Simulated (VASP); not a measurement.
# TiB2: structure and properties in VASP, part 2 of 5

What structure does TiB2 take at this level, and what are its properties? The start is a cell from a database of measured crystal structures.

VASP 6.6.1; PBE; plane waves and PAW (Ti_sv, B).

Still holding for the runs below: The k-mesh is coarse for a metal.

So far. Step 2 (Relaxing cell and atoms (PBE)): It ends with forces that vanish by symmetry and a pressure of 0.03 GPa. The volume lies +0.0 % from that of the database's start. The relaxed cell has a = 3.034, c = 3.218 Å (conventional setting).

### 3. Single point with fields (PBE)

The relaxed cell gets a fresh self-consistent run, on a basis set for its own volume, to fix the density and to check the remaining stress.

File INCAR:

```
SYSTEM = TiB2
PREC = Accurate
ENCUT = 420
EDIFF = 1E-06
NELM = 100
ISMEAR = 0
SIGMA = 0.05
LREAL = .FALSE.
ALGO = Normal
GGA = PE
NBANDS = 15
LASPH = .TRUE.
LORBIT = 11
LWAVE = .FALSE.
LCHARG = .TRUE.
ISIF = 2
LELF = .TRUE.
LVHAR = .TRUE.
```

File POSCAR:

```
TiB2
1.0
    3.0341688589      0.0000000000      0.0000000000
   -1.5170844294      2.6276673111      0.0000000000
    0.0000000000      0.0000000000      3.2178845097
Ti B
1 2
Direct
    0.0000000000      0.0000000000      0.0000000000
    0.3333333333      0.6666666667      0.5000000000
    0.6666666667      0.3333333333      0.5000000000
```

File KPOINTS:

```
Automatic mesh
0
Gamma
7 7 6
0 0 0
```

The projector-augmented-wave data sets are Ti_sv and B (PBE family, release 64).

Launch:

```bash
$ mpirun -np 2 vasp_std
```

The program printed:

```text
[banner, memory and clock lines left out]
running    2 mpi-ranks, on    1 nodes
 distrk:  each k-point on    2 cores,    1 groups
 distr:  one band on    1 cores,    2 groups

 POSCAR found type information on POSCAR TiB
 POSCAR found :  2 types and       3 ions
 LDA part: xc-table for (Slater+PW92), standard interpolation
|                                                                             |
|           W    W    AA    RRRRR   N    N  II  N    N   GGGG   !!!           |
|           W    W   A  A   R    R  NN   N  II  NN   N  G    G  !!!           |
|           W    W  A    A  R    R  N N  N  II  N N  N  G       !!!           |
|           W WW W  AAAAAA  RRRRR   N  N N  II  N  N N  G  GGG   !            |
|           WW  WW  A    A  R   R   N   NN  II  N   NN  G    G                |
|           W    W  A    A  R    R  N    N  II  N    N   GGGG   !!!           |
|                                                                             |
|     The number of bands has been changed from the values supplied in        |
|     The orbitals not found in the WAVECAR file will be initialized with     |
|     random numbers, which is usually adequate. For correlated               |
|     calculations, however, you should redo the groundstate calculation.     |
|     I found NBANDS = 15. Now, NBANDS = 16.                                  |
|                                                                             |

 POSCAR, INCAR and KPOINTS ok, starting setup
 FFT: planning ... GRIDC
 FFT: planning ... GRID_SOFT
 FFT: planning ... GRID
 WAVECAR not read
 entering main loop
       N       E                     dE             d eps       ncg     rms          rms(c)
DAV:   1     0.107427187232E+03    0.10743E+03   -0.79724E+03  1032   0.111E+03
DAV:   2    -0.233568391262E+02   -0.13078E+03   -0.12563E+03  1136   0.310E+02
DAV:   3    -0.293996040419E+02   -0.60428E+01   -0.59966E+01  1400   0.679E+01
DAV:   4    -0.295427361877E+02   -0.14313E+00   -0.14311E+00  1240   0.966E+00
DAV:   5    -0.295474236312E+02   -0.46874E-02   -0.46874E-02  1448   0.143E+00    0.167E+01
DAV:   6    -0.244351658379E+02    0.51123E+01   -0.20408E+01  1456   0.480E+01    0.377E+00
DAV:   7    -0.244210009272E+02    0.14165E-01   -0.98652E-01  1112   0.113E+01    0.330E+00
DAV:   8    -0.244222211178E+02   -0.12202E-02   -0.72980E-02  1584   0.224E+00    0.755E-01
DAV:   9    -0.244212194413E+02    0.10017E-02   -0.29381E-02  1256   0.217E+00    0.248E-01
DAV:  10    -0.244208185902E+02    0.40085E-03   -0.23856E-03  1344   0.581E-01    0.583E-02
DAV:  11    -0.244208316276E+02   -0.13037E-04   -0.31376E-04  1352   0.188E-01    0.538E-02
DAV:  12    -0.244208200117E+02    0.11616E-04   -0.77765E-05  1184   0.111E-01    0.666E-03
DAV:  13    -0.244208191923E+02    0.81943E-06   -0.47971E-06  1264   0.235E-02
   1 F= -.24420819E+02 E0= -.24420596E+02  d E =-.447200E-03
```

It took 3.4 s on 2 MPI ranks of Intel Xeon 6975P-C (Granite Rapids), shared host; peak memory 0.22 GiB; 5.8 s of CPU time.

From OUTCAR (step 3):

```text
  LATTYP: Found a hexagonal cell.
 ALAT       =     3.0341688589
 C/A-ratio  =     1.0605489211

The static configuration has the point symmetry D_6h.

 Found     32 irreducible k-points:

   k-points           NKPTS =     32   k-points in BZ     NKDIM =     32   number of bands    NBANDS=     16

   ENCUT  =  420.0 eV  30.87 Ry    5.56 a.u.   5.07  5.07  5.38*2*pi/ulx,y,z

   NELECT =      18.0000    total number of electrons

 E-fermi :   9.9642

 k-point     1 :       0.0000    0.0000    0.0000
  band No.  band energies     occupation
    ...
      5      -3.4933      2.00000
      6       7.3680      2.00000
      7       7.3680      2.00000
      8       7.7270      2.00000
      9       7.8982      2.00000
     10      11.8907      0.00000
     11      11.8907      0.00000
     12      13.6808      0.00000
     13      13.6808      0.00000
     14      15.7338      0.00000
    ...

 k-point     2 :       0.1429    0.0000    0.0000
  band No.  band energies     occupation
    ...
      5      -3.1055      2.00000
      6       6.3244      2.00000
      7       7.2929      2.00000
      8       7.4498      2.00000
      9       8.0696      2.00000
     10      11.7815      0.00000
     11      12.5086      0.00000
     12      12.6018      0.00000
     13      12.8399      0.00000
     14      16.6866      0.00000
    ...

  Total        0.0051650      0.0051650      0.0089840      0.0000000     -0.0000000      0.0000000
  in kB        0.3225524      0.3225524      0.5610452      0.0000000     -0.0000000      0.0000000
  external PRESSURE =       0.4020500 kB  Pullay stress =       0.0000000 kB

  energy-cutoff  :      420.00
  volume of cell :       25.66
      direct lattice vectors                 reciprocal lattice vectors
     3.034168859  0.000000000  0.000000000     0.329579548  0.190282841  0.000000000
    -1.517084429  2.627667311  0.000000000     0.000000000  0.380565681  0.000000000
     0.000000000  0.000000000  3.217884510     0.000000000  0.000000000  0.310763173

 POSITION                                       TOTAL-FORCE (eV/Angst)
 -----------------------------------------------------------------------------------
      0.00000      0.00000      0.00000         0.000000      0.000000      0.000000
     -0.00000      1.75178      1.60894        -0.000000      0.000000      0.000000
      1.51708      0.87589      1.60894         0.000000      0.000000      0.000000
 -----------------------------------------------------------------------------------
    total drift:                               -0.000000      0.000000      0.000000

  FREE ENERGIE OF THE ION-ELECTRON SYSTEM (eV)
  ---------------------------------------------------
  free  energy   TOTEN  =       -24.4208191923 eV

  energy  without entropy=      -24.4203719926  energy(sigma->0) =      -24.42059559

[... 4 parts as in an earlier step ...]

[... 6 further parts left out ...]
```

Numbers from this step:

```
SCF cycles : 13
bands      : 16
pressure   : 0.04021 GPa
```

Valence electrons inside each PAW sphere by angular momentum. Sphere charges, by row:

| atom | s (e) | p (e) | d (e) | tot (e) |
| --- | --- | --- | --- | --- |
| Ti1 | 2.175 | 6.21 | 2.034 | 10.42 |
| B2 | 0.686 | 1.323 | 0 | 2.009 |
| B3 | 0.686 | 1.323 | 0 | 2.009 |

Electrostatic potential energy in the ab plane at fractional z = 0.500, with atoms of B within 0.2 Å of it. With pseudopotentials it is smooth inside the atoms' cores, unlike the true potential.

Ten even steps from '_' (-32 eV) to '@' (0 eV):
```
@@@@@@@@@@%%##++++##%%@@@@@@@@@@
@@@@@@@@##==..__..==%%@@@@@@@@@@
@@@@@@##::________::##@@@@@@@@@@
@@@@##::__++%%++__::##@@@@@@@@@@
%%%%==__++@@@@++__==%%%%@@@@@@@@
%%##..__%%@@%%__..##%%%%####%%%%
%%++____++++____++%%##==::::==##
##++..______..++##++..______..++
%%##==::::==##%%++____++++____++
%%%%%%####%%%%##..__%%@@%%__..##
%%@@@@@@@@%%%%==__++@@@@++__==%%
@@@@@@@@@@@@##::__++%%++__::##@@
@@@@@@@@@@@@##::________::##@@@@
@@@@@@@@@@@@%%==..__..==##@@@@@@
@@@@@@@@@@@@%%##++++##%%@@@@@@@@
@@@@@@@@@@%%%%%%##%%%%%%@@@@@@@@
```
Columns run along a (3.0 Å; values clipped at the 3rd and 97th percentile), rows up along b (3.0 Å). Atoms in or near the plane, at fractional coordinates: B at (0.33, 0.67), B at (0.67, 0.33).

ELF in the ab plane at fractional z = 0.500, with atoms of B within 0.2 Å of it. It is the smooth field of the valence electrons, not physical close to the nuclei.

Values, 16 rows by 16 columns:
```
0.19 0.23 0.33 0.47 0.61 0.72 0.79 0.82 0.83 0.79 0.72 0.61 0.47 0.33 0.23 0.19
0.26 0.33 0.44 0.54 0.62 0.66 0.68 0.68 0.67 0.66 0.62 0.54 0.44 0.33 0.26 0.23
0.38 0.47 0.54 0.57 0.53 0.43 0.34 0.35 0.43 0.53 0.57 0.54 0.47 0.38 0.33 0.33
0.54 0.61 0.62 0.53 0.31 0.12 0.06 0.11 0.31 0.53 0.62 0.61 0.54 0.47 0.44 0.47
0.69 0.72 0.66 0.43 0.12 0.01 0.02 0.12 0.43 0.66 0.72 0.69 0.61 0.54 0.54 0.61
0.79 0.79 0.68 0.34 0.06 0.02 0.05 0.35 0.67 0.79 0.79 0.72 0.62 0.57 0.62 0.72
0.85 0.82 0.68 0.35 0.11 0.12 0.35 0.68 0.83 0.85 0.79 0.66 0.53 0.53 0.66 0.79
0.86 0.83 0.67 0.43 0.31 0.43 0.67 0.83 0.86 0.83 0.67 0.43 0.31 0.43 0.67 0.83
0.85 0.79 0.66 0.53 0.53 0.66 0.79 0.85 0.83 0.68 0.35 0.12 0.11 0.35 0.68 0.82
0.79 0.72 0.62 0.57 0.62 0.72 0.79 0.79 0.67 0.35 0.05 0.02 0.06 0.34 0.68 0.79
0.69 0.61 0.54 0.54 0.61 0.69 0.72 0.66 0.43 0.12 0.02 0.01 0.12 0.43 0.66 0.72
0.54 0.47 0.44 0.47 0.54 0.61 0.62 0.53 0.31 0.11 0.06 0.12 0.31 0.53 0.62 0.61
0.38 0.33 0.33 0.38 0.47 0.54 0.57 0.53 0.43 0.35 0.34 0.43 0.53 0.57 0.54 0.47
0.26 0.23 0.26 0.33 0.44 0.54 0.62 0.66 0.67 0.68 0.68 0.66 0.62 0.54 0.44 0.33
0.19 0.19 0.23 0.33 0.47 0.61 0.72 0.79 0.83 0.82 0.79 0.72 0.61 0.47 0.33 0.23
0.17 0.19 0.26 0.38 0.54 0.69 0.79 0.85 0.86 0.85 0.79 0.69 0.54 0.38 0.26 0.19
```
Columns run along a (3.0 Å), rows up along b (3.0 Å). Atoms in or near the plane, at fractional coordinates: B at (0.33, 0.67), B at (0.67, 0.33).

Valence density in the ab plane at fractional z = 0.500, with atoms of B within 0.2 Å of it. It is the smooth field of the valence electrons, not physical close to the nuclei.

Ten even steps from '_' (0.18 e/Å³) to '@' (0.84 e/Å³):
```
____..::--++%%@@@@%%++--::..____
__..::--++##@@@@@@##++--::..____
..::--++##%%%%%%%%##++--::......
::--++####**++**####++--::::::::
==++##%%**----**%%##++==--------
**%%@@%%++--++%%@@%%**++++++++++
%%@@@@%%****%%@@@@%%%%########%%
@@@@@@%%##%%@@@@@@@@@@%%##%%@@@@
%%%%########%%%%@@@@%%****%%@@@@
**++++++++++**%%@@%%++--++%%@@%%
==--------==++##%%**----**%%##++
::::::::::--++####**++**####++--
........::--++##%%%%%%%%##++--::
______..::--++##@@@@@@##++--::..
______..::--++%%@@@@%%++--::..__
______..::==**%%@@%%**==::..____
```
Columns run along a (3.0 Å), rows up along b (3.0 Å). Atoms in or near the plane, at fractional coordinates: B at (0.33, 0.67), B at (0.67, 0.33).

In this run the pressure is 0.04 GPa, small enough to go on.

### 4. Bands along the symmetry lines (PBE)

The mesh alone shows little of the dispersion and can miss band extrema, so KPOINTS_OPT adds a path through the symmetry points after the self-consistent cycle.

File INCAR:

```
SYSTEM = TiB2
PREC = Accurate
ENCUT = 420
EDIFF = 1E-06
NELM = 100
ISMEAR = 0
SIGMA = 0.05
LREAL = .FALSE.
ALGO = Normal
GGA = PE
NBANDS = 22
LASPH = .TRUE.
LORBIT = 11
LWAVE = .FALSE.
LCHARG = .FALSE.
KPAR = 2
```

POSCAR is that of step 3.

KPOINTS is that of step 3.

File KPOINTS_OPT:

```
Line mode
16
Line-mode
Reciprocal
  0.00000000   0.00000000   0.00000000 GAMMA
  0.50000000   0.00000000   0.00000000 M

  0.50000000   0.00000000   0.00000000 M
  0.33333333   0.33333333   0.00000000 K

  0.33333333   0.33333333   0.00000000 K
  0.00000000   0.00000000   0.00000000 GAMMA

  0.00000000   0.00000000   0.00000000 GAMMA
  0.00000000   0.00000000   0.50000000 A

  0.00000000   0.00000000   0.50000000 A
  0.50000000   0.00000000   0.50000000 L

  0.50000000   0.00000000   0.50000000 L
  0.33333333   0.33333333   0.50000000 H

  0.33333333   0.33333333   0.50000000 H
  0.00000000   0.00000000   0.50000000 A

  0.50000000   0.00000000   0.50000000 L
  0.50000000   0.00000000   0.00000000 M

  0.33333333   0.33333333   0.00000000 K
  0.33333333   0.33333333   0.50000000 H
```

Launch:

```bash
$ mpirun -np 2 vasp_std
```

The program printed:

```text
[... set-up lines as in an earlier step ...]
 entering main loop
       N       E                     dE             d eps       ncg     rms          rms(c)
DAV:   1     0.117936916684E+03    0.11794E+03   -0.71280E+03  1424   0.801E+02
DAV:   2    -0.228793284296E+02   -0.14082E+03   -0.13312E+03  1558   0.251E+02
DAV:   3    -0.294405544536E+02   -0.65612E+01   -0.64908E+01  1702   0.555E+01
DAV:   4    -0.295455921710E+02   -0.10504E+00   -0.10497E+00  1602   0.688E+00
DAV:   5    -0.295474551092E+02   -0.18629E-02   -0.18629E-02  1612   0.818E-01    0.167E+01
DAV:   6    -0.244439580819E+02    0.51035E+01   -0.12641E+01  1702   0.349E+01    0.369E+00
DAV:   7    -0.244233251202E+02    0.20633E-01   -0.80578E-01  1626   0.807E+00    0.334E+00
DAV:   8    -0.244237438736E+02   -0.41875E-03   -0.53165E-02  1818   0.171E+00    0.692E-01
DAV:   9    -0.244213176026E+02    0.24263E-02   -0.31168E-02  1604   0.182E+00    0.311E-01
DAV:  10    -0.244207836834E+02    0.53392E-03   -0.17961E-03  1742   0.418E-01    0.766E-02
DAV:  11    -0.244208231524E+02   -0.39469E-04   -0.38737E-04  1596   0.149E-01    0.260E-02
DAV:  12    -0.244208205465E+02    0.26059E-05   -0.15858E-05  1624   0.353E-02    0.682E-03
DAV:  13    -0.244208192498E+02    0.12967E-05   -0.32977E-06  1608   0.187E-02    0.265E-03
DAV:  14    -0.244208190584E+02    0.19141E-06   -0.16278E-07   848   0.347E-03
   1 F= -.24420819E+02 E0= -.24420595E+02  d E =-.447207E-03
 Start KPOINTS_OPT (optional k-point list driver)
k-point batch [1-32\144]
       N       E                     dE             ncg
DAV:   1    -0.126913827533E+04   -0.17114E+05     1424
DAV:   2    -0.571419220252E+04   -0.44451E+04     1558
DAV:   3    -0.593268463558E+04   -0.21849E+03     1670
DAV:   4    -0.593590063956E+04   -0.32160E+01     1534
DAV:   5    -0.593593810134E+04   -0.37462E-01     1612
DAV:   6    -0.593593870400E+04   -0.60266E-03     1540
DAV:   7    -0.593593871596E+04   -0.11954E-04     1584
DAV:   8    -0.593593871620E+04   -0.24382E-06     1128
[...]
k-point batch [129-144\144]
       N       E                     dE             ncg
DAV:   1     0.101662629940E+05   -0.12388E+05      712
DAV:   2     0.800903587120E+04   -0.21572E+04      758
DAV:   3     0.790914762066E+04   -0.99888E+02      902
DAV:   4     0.790759642435E+04   -0.15512E+01      740
DAV:   5     0.790757784330E+04   -0.18581E-01      896
DAV:   6     0.790757756927E+04   -0.27402E-03      792
DAV:   7     0.790757756442E+04   -0.48509E-05      878
DAV:   8     0.790757756434E+04   -0.85234E-07      590
```

It took 8.8 s on 2 MPI ranks; peak memory 0.27 GiB; 17 s of CPU time.

Parts of OUTCAR (step 4):

```text
The static configuration has the point symmetry D_6h.

 Found     32 irreducible k-points:

   k-points           NKPTS =     32   k-points in BZ     NKDIM =     32   number of bands    NBANDS=     22

   NELECT =      18.0000    total number of electrons

 E-fermi :   9.9642

 k-point     1 :       0.0000    0.0000    0.0000
  band No.  band energies     occupation
    ...
      5      -3.4933      2.00000
      6       7.3680      2.00000
      7       7.3680      2.00000
      8       7.7271      2.00000
      9       7.8982      2.00000
     10      11.8906      0.00000
     11      11.8906      0.00000
     12      13.6808      0.00000
     13      13.6808      0.00000
     14      15.7337      0.00000
    ...

 k-point     2 :       0.1429    0.0000    0.0000
  band No.  band energies     occupation
    ...
      5      -3.1055      2.00000
      6       6.3243      2.00000
      7       7.2929      2.00000
      8       7.4498      2.00000
      9       8.0696      2.00000
     10      11.7814      0.00000
     11      12.5085      0.00000
     12      12.6018      0.00000
     13      12.8398      0.00000
     14      16.6866      0.00000
    ...

  Total       -0.0000752     -0.0000752      0.0024897     -0.0000000      0.0000000      0.0000000
  in kB       -0.0046933     -0.0046933      0.1554840     -0.0000000      0.0000000      0.0000000
  external PRESSURE =       0.0486991 kB  Pullay stress =       0.0000000 kB

 POSITION                                       TOTAL-FORCE (eV/Angst)
 -----------------------------------------------------------------------------------
      0.00000      0.00000      0.00000         0.000000      0.000000      0.000000
     -0.00000      1.75178      1.60894         0.000000      0.000000      0.000000
      1.51708      0.87589      1.60894        -0.000000     -0.000000      0.000000
 -----------------------------------------------------------------------------------
    total drift:                               -0.000000      0.000000      0.000000

  FREE ENERGIE OF THE ION-ELECTRON SYSTEM (eV)
  ---------------------------------------------------
  free  energy   TOTEN  =       -24.4208190584 eV

  energy  without entropy=      -24.4203718517  energy(sigma->0) =      -24.42059546

[... 8 parts as in an earlier step ...]

[... 5 further parts left out ...]
```

This step gave:

```
SCF cycles : 14
bands      : 22
pressure   : 0.004870 GPa
```

The electronic bands at the labelled points (eV, zero at the Fermi level; # counts the bands kept):

| point | #2 | #3 | #4 | #5 | #6 | #7 | #8 | #9 |
| --- | --- | --- | --- | --- | --- | --- | --- | --- |
| Γ | -2.60 | -2.60 | -2.24 | -2.07 | 1.93 | 1.93 | 3.72 | 3.72 |
| 0.47 of the way | -4.98 | -2.82 | -2.79 | -1.79 | 1.67 | 2.15 | 2.55 | 3.22 |
| M | -9.21 | -3.24 | -3.15 | -2.23 | 1.38 | 2.76 | 3.24 | 3.43 |
| 0.47 of the way | -8.98 | -5.15 | -2.85 | -0.56 | -0.04 | 2.26 | 2.90 | 5.12 |
| K | -8.29 | -7.30 | -1.80 | -1.80 | 1.41 | 1.41 | 1.99 | 6.95 |
| 0.47 of the way | -5.70 | -4.28 | -2.87 | -0.83 | 0.91 | 1.48 | 2.92 | 4.40 |
| Γ | -2.60 | -2.60 | -2.24 | -2.07 | 1.93 | 1.93 | 3.72 | 3.72 |
| 0.47 of the way | -5.25 | -2.03 | -2.03 | 0.31 | 0.73 | 0.73 | 2.58 | 2.58 |
| A | -7.56 | -0.53 | -0.53 | -0.17 | -0.17 | 0.47 | 0.47 | 1.72 |
| 0.47 of the way | -6.30 | -4.39 | -3.34 | -1.22 | 1.40 | 2.07 | 2.41 | 3.11 |
| L | -7.50 | -4.62 | -3.79 | -3.12 | 2.54 | 2.94 | 4.52 | 4.63 |
| 0.53 of the way | -7.72 | -5.24 | -3.42 | -3.17 | 2.55 | 3.43 | 4.14 | 4.47 |
| H | -8.53 | -5.67 | -3.14 | -3.14 | 2.56 | 4.28 | 4.28 | 4.52 |
| 0.53 of the way | -5.92 | -4.81 | -3.94 | -1.55 | 1.66 | 2.20 | 2.74 | 3.59 |
| A | -7.56 | -0.53 | -0.53 | -0.17 | -0.17 | 0.47 | 0.47 | 1.72 |
| jump to L | -7.50 | -4.62 | -3.79 | -3.12 | 2.54 | 2.94 | 4.52 | 4.63 |
| 0.53 of the way | -8.66 | -3.97 | -3.14 | -2.55 | 1.87 | 2.76 | 2.84 | 4.58 |
| M | -9.21 | -3.24 | -3.15 | -2.23 | 1.38 | 2.76 | 3.24 | 3.43 |
| jump to K | -8.29 | -7.30 | -1.80 | -1.80 | 1.41 | 1.41 | 1.99 | 6.95 |
| 0.53 of the way | -8.42 | -6.46 | -2.69 | -2.69 | 2.33 | 2.88 | 2.88 | 5.70 |
| H | -8.53 | -5.67 | -3.14 | -3.14 | 2.56 | 4.28 | 4.28 | 4.52 |

Of the projections kept (Ti, B), the largest for each band there; the rest of the weight can lie on other orbitals:

| point | #2 | #3 | #4 | #5 | #6 | #7 | #8 | #9 |
| --- | --- | --- | --- | --- | --- | --- | --- | --- |
| Γ | B 0.57 | B 0.57 | B 0.83 | Ti 0.99 | Ti 1.00 | Ti 1.00 | Ti 0.65 | Ti 0.65 |
| M | B 0.88 | B 0.93 | Ti 0.61 | Ti 0.90 | Ti 1.00 | Ti 0.98 | Ti 0.92 | B 0.90 |
| K | B 0.85 | B 0.72 | Ti 0.68 | Ti 0.68 | Ti 0.86 | Ti 0.86 | Ti 0.90 | Ti 0.58 |
| Γ | B 0.57 | B 0.57 | B 0.83 | Ti 0.99 | Ti 1.00 | Ti 1.00 | Ti 0.65 | Ti 0.65 |
| A | B 0.55 | B 1.00 | B 1.00 | Ti 0.86 | Ti 0.86 | Ti 1.00 | Ti 1.00 | Ti 0.94 |
| L | B 0.88 | B 0.68 | Ti 0.71 | B 0.66 | Ti 0.99 | Ti 1.00 | Ti 0.85 | Ti 0.77 |

There is no gap at this level.

Of the bands kept, 2 cross the Fermi level on this path.

(Part 2 of 5 ends here.)

[Lines on the potential files, build, host, timing and source positions are cut from VASP's logs without a mark.]

[Logs are printed without paths, hosts, clocks, repeated set-up lines and the standing remarks that a program may print on its own settings, such as how far it seeks lower states.]

[Hosts, paths, dates, database ids (printed as entryN), source tags and the programs' standing remarks are cut or masked in the printed files.]

[A measured line is paired with the nearest computed mode of its activity, which favours agreement.]

[In band tables of VASP the shares of atoms and orbitals are scaled to a sum of 1 inside the atoms' spheres.]
